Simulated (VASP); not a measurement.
Computed with r2SCAN meta-GGA, VASP's PBE PAW potentials (set 64) (plane waves; VASP 6.6.1).

Input for VASP

INCAR:
```
LREAL = .FALSE.   # projection in real space or not
ISMEAR = 0   # Gaussian
NELM = 100   # most electronic steps
NSW = 60   # most ionic steps
SIGMA = 0.05   # width (eV)
ALGO = Normal   # blocked Davidson
LASPH = .TRUE.   # aspherical one-centre terms
ENCUT = 400   # plane-wave cut-off (eV)
METAGGA = R2SCAN
PREC = Accurate
LCHARG = .FALSE.
LMIXTAU = .TRUE.
EDIFFG = -0.02   # ionic stop
LMAXMIX = 4   # l cut-off of mixed one-centre charges
IBRION = 2
LWAVE = .FALSE.
ISIF = 3
EDIFF = 1E-6   # SCF stop (eV)
SYSTEM = MoS2
```

POSCAR:
```
MoS2
1.0
  3.1769896524   0.0000000000   0.0000000000
 -1.5884948262   2.7513532814   0.0000000000
  0.0000000000   0.0000000000  14.8197532249
Mo S
1 2
Cartesian
 -1.5884948262   2.7513532814  14.8197532249
 -0.0000015885   1.8342364381   1.5338230783
 -0.0000015885   1.8342364381  13.2859301466
```

File KPOINTS:
```
Automatic mesh
0
Gamma
7 7 2
0 0 0
```

POTCAR, in this order: Mo_sv S (PBE.64 set). Program: vasp_std.

Output

### OSZICAR
```
...
DAV:  30    -0.449907135284E+02   -0.55202E-03   -0.20149E-04   544   0.125E-01    0.153E-01
DAV:  31    -0.449913703127E+02   -0.65678E-03   -0.17232E-03   544   0.331E-01    0.104E-01
DAV:  32    -0.449908635845E+02    0.50673E-03   -0.11928E-03   544   0.283E-01    0.104E-01
DAV:  33    -0.449908191549E+02    0.44430E-04   -0.10178E-04   578   0.767E-02    0.968E-02
DAV:  34    -0.449908569677E+02   -0.37813E-04   -0.13696E-05   546   0.293E-02    0.861E-02
DAV:  35    -0.449906894952E+02    0.16747E-03   -0.35584E-04   544   0.159E-01    0.506E-02
DAV:  36    -0.449905623936E+02    0.12710E-03   -0.71092E-05   600   0.760E-02    0.460E-02
DAV:  37    -0.449907745322E+02   -0.21214E-03   -0.33393E-04   544   0.176E-01    0.362E-02
DAV:  38    -0.449908931870E+02   -0.11865E-03   -0.11226E-04   638   0.854E-02    0.308E-02
DAV:  39    -0.449908856844E+02    0.75026E-05   -0.30145E-06   600   0.157E-02    0.276E-02
DAV:  40    -0.449908591010E+02    0.26583E-04   -0.92603E-06   544   0.248E-02    0.210E-02
DAV:  41    -0.449908808098E+02   -0.21709E-04   -0.31494E-06   476   0.152E-02    0.121E-02
DAV:  42    -0.449908831223E+02   -0.23126E-05   -0.55002E-07   408   0.746E-03    0.686E-03
DAV:  43    -0.449908979963E+02   -0.14874E-04   -0.69770E-06   576   0.214E-02    0.514E-03
DAV:  44    -0.449908986028E+02   -0.60646E-06   -0.80029E-07   499   0.848E-03
   1 F= -.44990899E+02 E0= -.44990899E+02  d E =-.449909E+02
       N       E                     dE             d eps       ncg     rms          rms(c)
DAV:   1    -0.453275492179E+02   -0.33665E+00   -0.10042E+01   562   0.326E+01    0.627E+00
DAV:   2    -0.450487040300E+02    0.27885E+00   -0.35870E+00   562   0.140E+01    0.270E+00
DAV:   3    -0.449229931426E+02    0.12571E+00   -0.78883E-01   576   0.485E+00    0.120E+00
DAV:   4    -0.449186490941E+02    0.43440E-02   -0.84149E-02   560   0.217E+00    0.301E-01
DAV:   5    -0.449289618170E+02   -0.10313E-01   -0.16704E-02   680   0.927E-01    0.189E-01
DAV:   6    -0.449471542240E+02   -0.18192E-01   -0.89717E-03   547   0.661E-01    0.110E-01
DAV:   7    -0.449513154425E+02   -0.41612E-02   -0.15789E-03   544   0.322E-01    0.841E-02
DAV:   8    -0.449589646483E+02   -0.76492E-02   -0.15933E-03   544   0.330E-01    0.296E-02
DAV:   9    -0.449610603891E+02   -0.20957E-02   -0.76593E-04   630   0.201E-01    0.246E-02
DAV:  10    -0.449624667846E+02   -0.14064E-02   -0.55783E-04   556   0.216E-01    0.191E-02
DAV:  11    -0.449625368068E+02   -0.70022E-04   -0.22295E-03   628   0.390E-01    0.215E-02
DAV:  12    -0.449628207841E+02   -0.28398E-03   -0.12929E-04   556   0.113E-01    0.449E-03
DAV:  13    -0.449629040896E+02   -0.83306E-04   -0.54171E-04   544   0.230E-01    0.823E-03
DAV:  14    -0.449630902968E+02   -0.18621E-03   -0.13098E-04   545   0.976E-02    0.124E-02
DAV:  15    -0.449631707155E+02   -0.80419E-04   -0.22317E-05   544   0.534E-02    0.751E-03
DAV:  16    -0.449632186506E+02   -0.47935E-04   -0.18096E-05   610   0.429E-02    0.146E-03
DAV:  17    -0.449632527245E+02   -0.34074E-04   -0.15670E-05   547   0.426E-02    0.151E-03
DAV:  18    -0.449632580057E+02   -0.52812E-05   -0.26726E-06   564   0.145E-02    0.925E-04
DAV:  19    -0.449632582836E+02   -0.27790E-06   -0.67301E-07   420   0.882E-03
   2 F= -.44963258E+02 E0= -.44963258E+02  d E =0.276403E-01
       N       E                     dE             d eps       ncg     rms          rms(c)
DAV:   1    -0.451573047984E+02   -0.19405E+00   -0.45703E+00   562   0.218E+01    0.482E+00
DAV:   2    -0.450405772839E+02    0.11673E+00   -0.11548E+00   562   0.842E+00    0.152E+00
DAV:   3    -0.449911161965E+02    0.49461E-01   -0.22363E-01   562   0.278E+00    0.653E-01
DAV:   4    -0.450171962305E+02   -0.26080E-01   -0.34834E-02   544   0.169E+00    0.205E-01
DAV:   5    -0.450056141778E+02    0.11582E-01   -0.10258E-02   658   0.949E-01    0.219E-01
DAV:   6    -0.450011817244E+02    0.44325E-02   -0.75125E-03   544   0.811E-01    0.762E-02
DAV:   7    -0.450020934769E+02   -0.91175E-03   -0.12458E-03   643   0.367E-01    0.422E-02
DAV:   8    -0.449993233139E+02    0.27702E-02   -0.39170E-03   544   0.609E-01    0.154E-02
DAV:   9    -0.449986107924E+02    0.71252E-03   -0.17283E-03   544   0.368E-01    0.131E-02
DAV:  10    -0.449987191155E+02   -0.10832E-03   -0.30594E-04   544   0.173E-01    0.110E-02
DAV:  11    -0.449987008766E+02    0.18239E-04   -0.44613E-04   544   0.170E-01    0.824E-03
DAV:  12    -0.449988148437E+02   -0.11397E-03   -0.41858E-05   544   0.595E-02    0.388E-03
DAV:  13    -0.449988423643E+02   -0.27521E-04   -0.15604E-05   544   0.382E-02    0.291E-03
DAV:  14    -0.449988863703E+02   -0.44006E-04   -0.14268E-05   586   0.358E-02    0.187E-03
DAV:  15    -0.449988955988E+02   -0.92285E-05   -0.68313E-06   576   0.242E-02    0.112E-03
DAV:  16    -0.449988982572E+02   -0.26584E-05   -0.74865E-07   431   0.911E-03    0.745E-04
DAV:  17    -0.449988994381E+02   -0.11809E-05   -0.37210E-06   544   0.168E-02    0.273E-04
DAV:  18    -0.449989003162E+02   -0.87809E-06   -0.28772E-07   408   0.542E-03
   3 F= -.44998900E+02 E0= -.44998900E+02  d E =-.800171E-02
       N       E                     dE             d eps       ncg     rms          rms(c)
DAV:   1    -0.449989154823E+02   -0.16044E-04   -0.39868E-04   562   0.205E-01    0.442E-02
DAV:   2    -0.449988906855E+02    0.24797E-04   -0.12458E-04   678   0.872E-02    0.154E-02
DAV:   3    -0.449988951757E+02   -0.44902E-05   -0.26843E-05   678   0.304E-02    0.689E-03
DAV:   4    -0.449988783529E+02    0.16823E-04   -0.89712E-06   614   0.249E-02    0.178E-03
DAV:   5    -0.449988714527E+02    0.69002E-05   -0.19565E-06   432   0.149E-02    0.160E-03
DAV:   6    -0.449988962617E+02   -0.24809E-04   -0.80783E-06   546   0.236E-02    0.636E-04
DAV:   7    -0.449988982262E+02   -0.19645E-05   -0.48284E-07   530   0.678E-03    0.353E-04
DAV:   8    -0.449989012279E+02   -0.30017E-05   -0.97890E-07   426   0.837E-03    0.261E-04
DAV:   9    -0.449989015974E+02   -0.36944E-06   -0.15505E-07   382   0.394E-03
   4 F= -.44998902E+02 E0= -.44998902E+02  d E =-.800299E-02
       N       E                     dE             d eps       ncg     rms          rms(c)
DAV:   1    -0.450005329077E+02   -0.16317E-02   -0.53510E-02   560   0.223E+00    0.360E-01
DAV:   2    -0.449984305309E+02    0.21024E-02   -0.62912E-03   544   0.733E-01    0.103E-01
DAV:   3    -0.449983952304E+02    0.35301E-04   -0.10741E-03   580   0.208E-01    0.571E-02
DAV:   4    -0.449986812600E+02   -0.28603E-03   -0.30839E-04   544   0.168E-01    0.424E-02
DAV:   5    -0.449985339098E+02    0.14735E-03   -0.20050E-04   544   0.151E-01    0.282E-02
DAV:   6    -0.449989151284E+02   -0.38122E-03   -0.89291E-04   544   0.273E-01    0.660E-03
DAV:   7    -0.449988673016E+02    0.47827E-04   -0.36468E-05   563   0.637E-02    0.475E-03
DAV:   8    -0.449988906307E+02   -0.23329E-04   -0.99772E-06   544   0.308E-02    0.377E-03
DAV:   9    -0.449991063307E+02   -0.21570E-03   -0.83671E-05   628   0.828E-02    0.131E-03
DAV:  10    -0.449991314247E+02   -0.25094E-04   -0.86879E-06   684   0.287E-02    0.754E-04
DAV:  11    -0.449991335086E+02   -0.20839E-05   -0.77064E-06   544   0.237E-02    0.111E-03
DAV:  12    -0.449991310508E+02    0.24578E-05   -0.22518E-06   516   0.150E-02    0.629E-04
DAV:  13    -0.449991361418E+02   -0.50910E-05   -0.35251E-06   496   0.169E-02    0.404E-04
DAV:  14    -0.449991378538E+02   -0.17120E-05   -0.47728E-07   520   0.709E-03    0.628E-04
DAV:  15    -0.449991375326E+02    0.32113E-06   -0.26137E-07   376   0.498E-03
   5 F= -.44999138E+02 E0= -.44999138E+02  d E =-.235935E-03
       N       E                     dE             d eps       ncg     rms          rms(c)
DAV:   1    -0.449991466392E+02   -0.87854E-05   -0.28803E-04   560   0.164E-01    0.264E-02
DAV:   2    -0.449991284712E+02    0.18168E-04   -0.34983E-05   560   0.527E-02    0.746E-03
DAV:   3    -0.449991277037E+02    0.76746E-06   -0.58979E-06   570   0.157E-02
   6 F= -.44999128E+02 E0= -.44999128E+02  d E =-.226106E-03
```

OUTCAR:
```
------------------------ aborting loop because EDIFF is reached ----------------------------------------
  FORCE on cell =-STRESS in cart. coord.  units (eV):
  Direction    XX          YY          ZZ          XY          YZ          ZX
  --------------------------------------------------------------------------------------
  Total        0.0069297      0.0069297     -0.0514330      0.0000000      0.0000000      0.0000000
  in kB        0.0849303      0.0849303     -0.6303648      0.0000000      0.0000000      0.0000000
  external PRESSURE =      -0.1535014 kB  Pullay stress =       0.0000000 kB
  volume of cell :      130.73
      direct lattice vectors                 reciprocal lattice vectors
     3.181299258 -0.000000000 -0.000000000     0.314336980  0.181482571  0.000000000
    -1.590649629  2.755085507  0.000000000     0.000000000  0.362965141  0.000000000
     0.000000000  0.000000000 14.914929175     0.000000000  0.000000000  0.067046916
 POSITION                                       TOTAL-FORCE (eV/Angst)
 -----------------------------------------------------------------------------------
      0.00000      0.00000     14.91493         0.000000      0.000000      0.000000
     -0.00000      1.83672      1.55229        -0.000000     -0.000000      0.019910
     -0.00000      1.83672     13.36264        -0.000000      0.000000     -0.019910
 -----------------------------------------------------------------------------------
    total drift:                                0.001528     -0.000887     -0.000000
  FREE ENERGIE OF THE ION-ELECTRON SYSTEM (eV)
  ---------------------------------------------------
  free  energy   TOTEN  =       -44.9991277037 eV

  energy  without entropy=      -44.9991277037  energy(sigma->0) =      -44.99912770

 reached required accuracy - stopping structural energy minimisation
```
(Selected blocks of OUTCAR.)

File CONTCAR:
```
MoS2
   1.00000000000000
     3.1812992575412591   -0.0000000000000000   -0.0000000000000000
    -1.5906496287706295    2.7550855070517164    0.0000000000000000
     0.0000000000000000    0.0000000000000000   14.9149291753630315
  Mo              S
     1     2
Direct
     0.0000000000000000    0.0000000000000000    1.0000000000000000
     0.3333330000000032    0.6666669999999968    0.1040761850719791
     0.3333330000000032    0.6666669999999968    0.8959238149280210
```

OUTCAR:
```
 val. band max:       -0.8299935650   @ k =   0.0000   0.0000   0.0000

 cond. band min:       1.1458289803   @ k =   0.2857   0.2857   0.5000


 Fermi energy:        -0.5412309971

 k-point     1 :       0.0000    0.0000    0.0000
  band No.  band energies     occupation
      1     -63.6809      2.00000
      2     -37.0964      2.00000
      3     -36.8863      2.00000
      4     -36.8863      2.00000
      5     -15.6728      2.00000
      6     -14.2677      2.00000
      7      -6.7600      2.00000
      8      -3.6893      2.00000
      9      -3.6893      2.00000
     10      -2.7433      2.00000
     11      -2.5333      2.00000
     12      -2.5332      2.00000
     13      -0.8300      2.00000
     14       2.0687      0.00000
     15       2.0688      0.00000
     16       2.3281      0.00000
     17       2.3281      0.00000

 k-point     2 :       0.1429    0.0000    0.0000
  band No.  band energies     occupation
      1     -63.6731      2.00000
      2     -37.0808      2.00000
      3     -36.9639      2.00000
      4     -36.9039      2.00000
      5     -15.3659      2.00000
      6     -14.1483      2.00000
      7      -6.4318      2.00000
      8      -4.2868      2.00000
      9      -3.7765      2.00000
     10      -3.3744      2.00000
     11      -2.9748      2.00000
     12      -2.0257      2.00000
     13      -1.0466      2.00000
     14       1.7358      0.00000
     15       1.9063      0.00000
     16       2.0116      0.00000
     17       2.5563      0.00000

 k-point     3 :       0.2857    0.0000    0.0000
  band No.  band energies     occupation
      1     -63.6554      2.00000
      2     -37.1351      2.00000
      3     -37.0455      2.00000
      4     -36.9433      2.00000
      5     -14.5964      2.00000
      6     -13.8529      2.00000
      7      -6.1802      2.00000
      8      -4.9541      2.00000
      9      -4.9205      2.00000
     10      -3.7258      2.00000
     11      -2.6410      2.00000
...
```

The cell holds a wide vacuum, so values per volume refer to the whole cell. ISIF = 3 relaxed the vacuum along with the sheet, so the final c is no property of MoS2. The band edges are the extremes on the 7 7 2 mesh, which misses K, where the monolayer's conduction band has its minimum; they don't give the true gap or show whether it is direct.

The sheet is a single layer of MoS2 in the 1H form (trigonal prismatic Mo), run without spin polarisation or spin–orbit coupling.
